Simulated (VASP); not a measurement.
# VCrC₂: spin-polarised run without U

VCrC₂, R-3m (no. 166), 4 atoms in the cell. PBE; PAW potentials Cr_pv, V_sv, C (PBE set).

Form of DFT+U: none; U: none; Moments started: antiparallel.

## Input

INCAR:
```
ALGO = Normal
AMIX = 0.2
AMIX_MAG = 0.8
BMIX = 1E-4
BMIX_MAG = 1E-4
EDIFF = 1E-6
ENCUT = 520
GGA = PE
ISIF = 2
ISMEAR = 0
ISPIN = 2
LASPH = True
LCHARG = False
LMAXMIX = 4
LORBIT = 11
LREAL = False
LWAVE = False
MAGMOM = 4 -3 0 0
NELM = 200
PREC = Accurate
SIGMA = 0.05
```

KPOINTS:
```
k-points
0
Gamma
  9 9 9
```

POSCAR:
```
VCrC2
1.0
    1.4606320425      0.8432963029      4.7393853233
   -1.4606320425      0.8432963029      4.7393853233
    0.0000000000     -1.6865926058      4.7393853233
Cr V C
1 1 2
Direct
    0.5000000000      0.5000000000      0.5000000000
    0.0000000000      0.0000000000      0.0000000000
    0.2487590000      0.2487590000      0.2487590000
    0.7512410000      0.7512410000      0.7512410000
```

Commands:
```
cat potpaw_PBE.64/Cr_pv/POTCAR potpaw_PBE.64/V_sv/POTCAR potpaw_PBE.64/C/POTCAR > POTCAR
mpirun -np 4 vasp_std > vasp.out
```

## Result

- Gap (eV): 0.00
- Largest site moment (muB): 0.91

The moments started antiparallel.

Limits: The cell is the same for all forms and was relaxed for none; one set of starting moments was run, so another spin state or magnetic order may lie lower.

VASP 6.6.1 took 156 s on 4 cores (Intel Xeon Platinum 8259CL @ 2.50GHz (Skylake/Cascade Lake)), a shared host.
